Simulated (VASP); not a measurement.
Given:

```
PbI2
1.0
    4.61784     0.00000     0.00000
   -2.30892     3.99917     0.00000
    0.00000     0.00000    14.55123
Pb I
2 4
Direct
  0.66667   0.33333   0.50010
  0.33333   0.66667   0.00010
  0.66667   0.33333   0.87135
  0.33333   0.66667   0.37135
  0.00000   0.00000   0.12855
  0.00000   0.00000   0.62855
```

Computed with PBEsol GGA, VASP's PBE PAW potentials (set 64) (plane waves; VASP). Run with 300 eV cut-off, 4×4×1 Γ-centred mesh, Gaussian smearing of 0.010 eV, potentials Pb_d I.

At this cut-off the stress carries a Pulay error, which pulls relaxed volumes low.

Q: Give the stress tensor in GPa (positive for a compressed cell).

A: 
```
-1.11   0.00   0.00
 0.00  -1.11   0.00
 0.00   0.00  -1.03
```
The pressure is its mean diagonal, -1.08 GPa.

The structure comes from a computed database's PbI2 entry (P6_3mc); how it stands against other phases isn't given here. The cell was not relaxed at this level. The k-mesh is coarse (spacing up to 0.43 per Å, 2π included), so the numbers may not be converged in it.
